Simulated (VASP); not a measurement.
# AsRh2N (alpha-NaFeO2 type (invented)) (R-3m) in VASP: notebook

Runs on AsRh2N (alpha-NaFeO2 type (invented)). Level: PBE. Tasks: single point, relaxation of cell and atoms.

Program: VASP 6.6.1. These are calculated values, not measurements. Logs are shortened: lines on timing, memory, paths and dates and some standing lists are left out, and cuts for length are marked.

## 1. The cell of the first run

The structure is trigonal, space group R-3m (No. 166). Conventional cell: a = 3.394 Å, b = 3.394 Å, c = 16.628 Å, α = 90.00°, β = 90.00°, γ = 120.00°. Within 3.2 Å of N (site symmetry -3m) lie 6 Rh at 2.40 Å. As (site symmetry -3m) has 6 Rh at 2.40 Å within 3.2 Å. Rh (site symmetry 3m) has 3 N at 2.40 Å and 3 As at 2.40 Å within 3.2 Å.

## 2. Single point, PBE

Contents of INCAR:

```
ALGO = Normal
EDIFF = 1E-7
ENCUT = 520
GGA = PE
ISIF = 2
ISMEAR = 0
LASPH = T
LCHARG = T
LELF = T
LREAL = F
LVHAR = T
LWAVE = F
NBANDS = 28
NELM = 60
PREC = Accurate
SIGMA = 0.1
```

Contents of KPOINTS:

```
k-points
0
Gamma
  6 6 6
```

Contents of POSCAR:

```
AsRh2N
1.0
    1.6970560000      0.9797960000      5.5425630000
   -1.6970560000      0.9797960000      5.5425630000
    0.0000000000     -1.9595920000      5.5425630000
N As Rh
1 1 2
Direct
    1.0000000000      0.0000000000      0.0000000000
    0.5000000000      0.5000000000      0.5000000000
    0.2500000000      0.2500000000      0.2500000000
    0.7500000000      0.7500000000      0.7500000000
```

Potentials or basis: VASP PAW PBE potentials, release 64 (N, As, Rh_pv).

Command:

```
$ cat potpaw_PBE.64/N/POTCAR potpaw_PBE.64/As/POTCAR potpaw_PBE.64/Rh_pv/POTCAR > POTCAR
$ mpirun -np 1 vasp_std > vasp.out
```

OUTCAR:

```text
EDIFF = 1E-7
   ENCUT = 520
   GGA = PE
   ISIF = 2
   ISMEAR = 0
   LASPH = T
   LREAL = F
   NELM = 60
   PREC = Accurate

 ion  position               nearest neighbor table
   1  0.000  0.000  0.000-   4 2.40   4 2.40   3 2.40   3 2.40   4 2.40   3 2.40
   2  0.500  0.500  0.500-   3 2.40   3 2.40   4 2.40   4 2.40   3 2.40   4 2.40
   3  0.250  0.250  0.250-   1 2.40   1 2.40   2 2.40   2 2.40   1 2.40   2 2.40
   4  0.750  0.750  0.750-   2 2.40   2 2.40   1 2.40   1 2.40   2 2.40   1 2.40

  LATTYP: Found a trigonal (rhomboedric) cell.
 ALAT       =     5.8787757125
 COS(alpha) =     0.8333333430

  Lattice vectors:

 A1 = (   1.6970560000,   0.9797960000,   5.5425630000)
 A2 = (  -1.6970560000,   0.9797960000,   5.5425630000)
 A3 = (   0.0000000000,  -1.9595920000,   5.5425630000)

Analysis of symmetry for initial positions (statically):
=====================================================================
 Subroutine PRICEL returns:
 Original cell was already a primitive cell.

 Routine SETGRP: Setting up the symmetry group for a
 trigonal (rhombohedral) supercell.

 Subroutine GETGRP returns: Found 12 space group operations
 (whereof 12 operations were pure point group operations)
 out of a pool of 12 trial point group operations.

The static configuration has the point symmetry D_3d.

Analysis of symmetry for dynamics (positions and initial velocities):
=====================================================================
 Subroutine PRICEL returns:
 Original cell was already a primitive cell.

 Routine SETGRP: Setting up the symmetry group for a
 trigonal (rhombohedral) supercell.

 Subroutine GETGRP returns: Found 12 space group operations
 (whereof 12 operations were pure point group operations)
 out of a pool of 12 trial point group operations.

The dynamic configuration has the point symmetry D_3d.

 Subroutine INISYM returns: Found 12 space group operations
 (whereof 12 operations are pure point group operations),
 and found     1 'primitive' translations

----------------------------------------------------------------------------------------

                                     Primitive cell

[... 89 lines left out ...]
   LNONCOLLINEAR =      F non collinear calculations
   LSORBIT =      F    spin-orbit coupling
   LASPH  =      T    aspherical Exc in radial PAW
   ENCUT  =  520.0 eV  38.22 Ry    6.18 a.u.  10.93 10.93 10.93*2*pi/ulx,y,z
   NELM   =     60;   NELMIN=  2; NELMDL= -5     # of ELM steps
   EDIFF  = 0.1E-06   stopping-criterion for ELM
   LREAL  =      F    real-space projection
   EDIFFG = 0.1E-05   stopping-criterion for IOM
   NSW    =      0    number of steps for IOM
   IBRION =     -1    ionic relax: 0-MD 1-quasi-New 2-CG
   NFREE  =      0    steps in history (QN), initial steepest desc. (CG)
   ISIF   =      2    stress and relaxation
   ISYM   =      2    0-nonsym 1-usesym 2-fastsym
   POTIM  = 0.5000    time-step for ionic-motion
   TEBEG  =    0.0;   TEEND  =   0.0 temperature during run
   PSTRESS=    0.0 pullay stress
   NELECT =      40.0000    total number of electrons
   NUPDOWN=      -1.0000    fix difference up-down
   EMIN   =  10.00;   EMAX   =-10.00  energy-range for DOS
   EFERMI =   0.00;   METHOD = LEGACY
   ISMEAR =     0;   SIGMA  =   0.10  broadening in eV -4-tet -1-fermi 0-gaus
   EFERMI_NEDOS =   21; number of points for ismear=-14 and -15
   IALGO  =     38    algorithm
   IMIX   =      4    mixing-type and parameters
     AMIX     =   0.40;   BMIX     =  1.00
     AMIX_MAG =   1.60;   BMIX_MAG =  1.00
  volume/ion in A,a.u.               =      13.82        93.29
  Fermi-wavevector in a.u.,A,eV,Ry     =   1.469592  2.777127 29.384530  2.159702
  Thomas-Fermi vector in A             =   2.584951
   LORBIT       =      0    0 simple, 1 ext, 2 COOP (PROOUT), +10 PAW based schemes
   GGA     = PE    functional components
   LHFCALC =     F    Hartree Fock is set to
   AEXX    =    0.0000 exact exchange contribution
   IVDW    =     0    specifies the selected vdW correction
   LEPSILON=     F    determine dielectric tensor
   LRPA    =     F    only Hartree local field effects (RPA)
 non-spin polarized calculation
 Gauss-broadening in eV      SIGMA  =   0.10
  energy-cutoff  :      520.00
  volume of cell :       55.30
 maximum number of plane-waves:      1502
 NGX is ok and might be reduce to    48
   NGX = 21   NGY = 21   NGZ = 21

 number of electron      40.0000005 magnetization

 Free energy of the ion-electron system (eV)
  ---------------------------------------------------
  ext. energy  EPLUGINS =         0.00000000
  ---------------------------------------------------
  free energy    TOTEN  =       -24.64582553 eV

  energy without entropy =      -24.62450475  energy(sigma->0) =      -24.63516514

 E-fermi :   8.4235     XC(G=0): -12.3767

 val. band max:        8.4184603030   @ k =  -0.3333   0.5000   0.3333
 cond. band min:       8.4603685387   @ k =   0.5000   0.3333   0.0000
 fundamental gap:      0.0419082357
 Fermi energy:         8.4234804319

 k-point     1 :       0.0000    0.0000    0.0000
  band No.  band energies     occupation
      1     -37.7821      2.00000
      2     -37.7159      2.00000
      3     -37.7028      2.00000
      4     -37.7028      2.00000
      5     -37.6965      2.00000
      6     -37.6965      2.00000
[... 733 lines left out ...]
     27      17.0557      0.00000
     28      18.8771      0.00000

 [... further k-points ...]

------------------------ aborting loop because EDIFF is reached ----------------------------------------

  FORCE on cell =-STRESS in cart. coord.  units (eV):
  Direction    XX          YY          ZZ          XY          YZ          ZX
  --------------------------------------------------------------------------------------
  -------------------------------------------------------------------------------------
  Total       -0.1102301     -0.1102302     -0.5142447      0.0000000     -0.0000000      0.0000000
  in kB       -3.1938699     -3.1938716    -14.9000155      0.0000000     -0.0000000      0.0000000
  external PRESSURE =      -7.0959190 kB  Pullay stress =       0.0000000 kB

 VOLUME and BASIS-vectors are now :
 -----------------------------------------------------------------------------
  energy-cutoff  :      520.00
  volume of cell :       55.30
      direct lattice vectors                 reciprocal lattice vectors
     1.697056000  0.979796000  5.542563000     0.294627873  0.170103436  0.060140649
    -1.697056000  0.979796000  5.542563000    -0.294627873  0.170103436  0.060140649
     0.000000000 -1.959592000  5.542563000     0.000000000 -0.340206873  0.060140649

 POSITION                                       TOTAL-FORCE (eV/Angst)
 -----------------------------------------------------------------------------------
      0.00000      0.00000      0.00000        -0.000000      0.000000     -0.000000
      0.00000      0.00000      8.31384         0.000000      0.000000      0.000000
      0.00000      0.00000      4.15692         0.000000      0.000000      1.667538
      0.00000      0.00000     12.47077         0.000000     -0.000000     -1.667538
 -----------------------------------------------------------------------------------
    total drift:                                0.000000      0.000000     -0.000000

  FREE ENERGIE OF THE ION-ELECTRON SYSTEM (eV)
  ---------------------------------------------------
  free  energy   TOTEN  =       -24.6458255262 eV

  energy  without entropy=      -24.6245047494  energy(sigma->0) =      -24.63516514
```

Wall time 70 s (1 thread of Intel Xeon 6975P-C (Granite Rapids), shared host); peak memory 0.34 GiB.

What came out:

* Free energy: -24.6458 eV
* Pressure: -0.7 GPa
* Largest force: 1.668 eV/Å
* Band gap on the k mesh: zero (bands 20 and 21 overlap by 0.52 eV)

Forces in eV/Å, atoms in the order of the input:
```
N    0.000  0.000  0.000
As   0.000  0.000  0.000
Rh   0.000  0.000  1.668
Rh   0.000  0.000 -1.668
```

Caveat: the k points lie up to 0.36 Å⁻¹ apart, too coarse for converged energies and pressures of a metal; forces of over 1 eV/Å act on the atoms, so gaps and moduli don't describe the material at rest.

(Part 1 of 3 ends here.)
